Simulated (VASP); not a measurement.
Level of theory: PBE GGA, VASP's PBE PAW potentials (set 64) (plane waves; VASP).

The input files of a VASP run:

**POSCAR**
```
Ba
1
   -2.5257331778     2.5131673411     2.5257331778
    2.5257331778    -2.5131673411     2.5257331778
    2.5257331778     2.5131673411    -2.5257331778
Ba
1
Direct
  0.0000000000   0.0000000000   1.0000000000
```

**KPOINTS**
```
Automatic mesh
0
Gamma
10 10 10
0 0 0
```

INCAR:
```
# general
SYSTEM =Ba
PREC   =Accurate
ENCUT  =480
LREAL  =.FALSE.   # projection in real space or not
LASPH  =.TRUE.

# electronic loop
EDIFF  =1E-7
NELM   =100
ALGO   =Normal
LMAXMIX=4   # l cut-off of mixed one-centre charges

# smearing
ISMEAR =1
SIGMA  =0.1   # width (eV)

# functional
GGA    =PE

# ions
ISIF   =2

# output
LWAVE  =.FALSE.
LCHARG =.FALSE.
```

POTCAR, in this order: Ba_sv (PBE.64 set). Program: vasp_std.

What VASP printed:

File OSZICAR:
```
       N       E                     dE             d eps       ncg     rms          rms(c)
DAV:   1     0.559339288980E+02    0.55934E+02   -0.41221E+03  1836   0.857E+02
DAV:   2     0.535274429061E+00   -0.55399E+02   -0.54602E+02  2188   0.149E+02
DAV:   3    -0.184241084669E+01   -0.23777E+01   -0.23623E+01  2337   0.352E+01
DAV:   4    -0.190486723811E+01   -0.62456E-01   -0.62299E-01  2847   0.499E+00
DAV:   5    -0.190581797946E+01   -0.95074E-03   -0.95062E-03  2707   0.398E-01    0.159E+00
DAV:   6    -0.190561451865E+01    0.20346E-03   -0.26850E-03  2533   0.617E-01    0.951E-01
DAV:   7    -0.190614175304E+01   -0.52723E-03   -0.63683E-03  2151   0.102E+00    0.429E-02
DAV:   8    -0.190631552642E+01   -0.17377E-03   -0.32341E-04  2958   0.122E-01    0.268E-02
DAV:   9    -0.190632399761E+01   -0.84712E-05   -0.76215E-06  2442   0.291E-02    0.784E-03
DAV:  10    -0.190632606904E+01   -0.20714E-05   -0.50797E-06  2461   0.175E-02    0.175E-03
DAV:  11    -0.190632623234E+01   -0.16330E-06   -0.49596E-07  2601   0.725E-03    0.763E-04
DAV:  12    -0.190632606908E+01    0.16326E-06   -0.27960E-08  1331   0.154E-03    0.826E-05
DAV:  13    -0.190632607179E+01   -0.27075E-08   -0.37244E-09  1154   0.417E-04
   1 F= -.19063261E+01 E0= -.19062053E+01  d E =-.362237E-03
```

**OUTCAR**
```
------------------------ aborting loop because EDIFF is reached ----------------------------------------
  FORCE on cell =-STRESS in cart. coord.  units (eV):
  Direction    XX          YY          ZZ          XY          YZ          ZX
  --------------------------------------------------------------------------------------
  Total       -0.0263314     -0.0162222     -0.0263314      0.0000000      0.0000000      0.0000000
  in kB       -0.6578526     -0.4052880     -0.6578526      0.0000000      0.0000000      0.0000000
  external PRESSURE =      -0.5736644 kB  Pullay stress =       0.0000000 kB
  volume of cell :       64.13
      direct lattice vectors                 reciprocal lattice vectors
    -2.525733178  2.513167341  2.525733178     0.000000000  0.198952132  0.197962320
     2.525733178 -2.513167341  2.525733178     0.197962320  0.000000000  0.197962320
     2.525733178  2.513167341 -2.525733178     0.197962320  0.198952132  0.000000000
 POSITION                                       TOTAL-FORCE (eV/Angst)
 -----------------------------------------------------------------------------------
      0.00000      0.00000      0.00000         0.000000      0.000000      0.000000
 -----------------------------------------------------------------------------------
    total drift:                                0.000000      0.000000     -0.000000
  FREE ENERGIE OF THE ION-ELECTRON SYSTEM (eV)
  ---------------------------------------------------
  free  energy   TOTEN  =        -1.9063260718 eV

  energy  without entropy=       -1.9059638347  energy(sigma->0) =       -1.90620533
```
(Selected blocks of OUTCAR.)

**OUTCAR**
```
 val. band max:        1.5623724858   @ k =   0.3000   0.3000   0.0000

 cond. band min:       1.5745841298   @ k =  -0.3000   0.4000   0.3000


 Fermi energy:         1.5643435566

 k-point     1 :       0.0000    0.0000    0.0000
  band No.  band energies     occupation
      1     -27.3269      2.00000
      2     -12.2859      2.00000
      3     -12.2859      2.00000
      4     -12.2857      2.00000
      5      -1.1538      2.00000
      6       3.3783     -0.00000
      7       3.4077     -0.00000
      8       3.4077     -0.00000
      9       4.7554      0.00000

 k-point     2 :       0.1000   -0.0000    0.0000
  band No.  band energies     occupation
      1     -27.3231      2.00000
      2     -12.3301      2.00000
      3     -12.2997      2.00000
      4     -12.2861      2.00000
      5      -0.9712      2.00000
      6       3.2445     -0.00000
      7       3.3194     -0.00000
      8       3.5800      0.00000
      9       4.5688      0.00000

 k-point     3 :       0.2000   -0.0000    0.0000
  band No.  band energies     occupation
      1     -27.3131      2.00000
      2     -12.4430      2.00000
      3     -12.3353      2.00000
      4     -12.2869      2.00000
      5      -0.4748      2.00000
      6       2.9148     -0.00000
      7       2.9558     -0.00000
      8       4.1258      0.00000
      9       4.4717      0.00000

 k-point     4 :       0.3000    0.0000    0.0000
  band No.  band energies     occupation
      1     -27.3007      2.00000
      2     -12.5767      2.00000
      3     -12.3787      2.00000
      4     -12.2880      2.00000
      5       0.1593      2.00000
      6       2.5816     -0.00000
      7       2.5830     -0.00000
      8       4.6555      0.00000
      9       4.9162      0.00000

 k-point     5 :       0.4000   -0.0000    0.0000
  band No.  band energies     occupation
      1     -27.2907      2.00000
      2     -12.6808      2.00000
      3     -12.4133      2.00000
...
```

Unless said otherwise, spin-orbit coupling is left out, though it shifts the bands of the heavy elements here.

The compound is Ba in the bcc structure. This cell was strained or had an atom moved on purpose.
